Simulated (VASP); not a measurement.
```
Ru16H
1.0
    5.43202     0.00000     0.00000
    2.71601     4.70427     0.00000
    0.00000     0.00000    20.40665
Ru H
16 1
Cartesian
  0.00000   1.56809   6.99542
  2.71601   1.56809   6.99542
  1.35800   3.92022   6.99542
  4.07401   3.92022   6.99542
  0.00000   0.00000   9.13401
  2.71601   0.00000   9.13401
  1.35801   2.35213   9.13401
  4.07402   2.35213   9.13401
  0.00000   1.56809  11.27263
  2.71601   1.56809  11.27263
  1.35800   3.92022  11.27263
  4.07401   3.92022  11.27263
  0.00000   0.00000  13.41123
  2.71601   0.00000  13.41123
  1.35801   2.35213  13.41123
  4.07402   2.35213  13.41123
  1.35801   0.00000  14.73786
```

All values below come from PBE GGA, VASP's PBE PAW potentials (set 64) (plane waves; VASP). Run with PREC = Normal, EDIFF = 1E-5, 400 eV cut-off, 6×6×1 Γ-centred mesh, first-order Methfessel-Paxton smearing of 0.10 eV, potentials Ru H.

Task: The ions are relaxed. Which structure does the run end with?

Result: 
```
Ru16H
1.0
    5.43202     0.00000     0.00000
    2.71601     4.70427     0.00000
    0.00000     0.00000    20.40665
Ru H
16 1
Direct
  0.83395   0.33377   0.34669
  0.33228   0.33377   0.34669
  0.83393   0.83214   0.34662
  0.33429   0.83142   0.34625
  0.00144   0.99876   0.44807
  0.49980   0.99876   0.44807
  0.00104   0.49792   0.44771
  0.50008   0.49984   0.44846
  0.83304   0.33263   0.55307
  0.33433   0.33263   0.55307
  0.83395   0.83209   0.55189
  0.33235   0.83530   0.55330
  0.99483   0.00137   0.65549
  0.50380   0.00137   0.65549
  0.99907   0.50185   0.65384
  0.50033   0.49935   0.65458
  0.24816   0.00368   0.71291
```

Task: How much energy does the relaxation gain?

Result: The energy (σ→0) changes by -13.0 meV/atom, in 13 ionic steps.

| step | E(σ→0) (eV) | max force (eV/Å) | pressure (GPa) | volume (Å³) |
|---|---|---|---|---|
| 1 | -143.2918 | 0.761 | -4.52 | 521.46 |
| 2 | -143.4264 | 0.543 | -3.63 | 521.46 |
| 3 | -143.4318 | 0.493 | -3.38 | 521.46 |
| 4 | -143.4699 | 0.340 | -3.04 | 521.46 |
| 5 | -143.4955 | 0.282 | -2.48 | 521.46 |
| 6 | -143.4958 | 0.300 | -2.42 | 521.46 |
| 7 | -143.5073 | 0.130 | -2.27 | 521.46 |
| 8 | -143.5081 | 0.149 | -2.23 | 521.46 |
| 9 | -143.5115 | 0.098 | -2.20 | 521.46 |
| 10 | -143.5118 | 0.085 | -2.18 | 521.46 |
| 11 | -143.5133 | 0.034 | -2.26 | 521.46 |
| 12 | -143.5133 | 0.034 | -2.26 | 521.46 |
| 13 | -143.5135 | 0.026 | -2.25 | 521.46 |

The cell is a thin slab with vacuum, built from Ru (hcp): (001) face, H adsorbed.
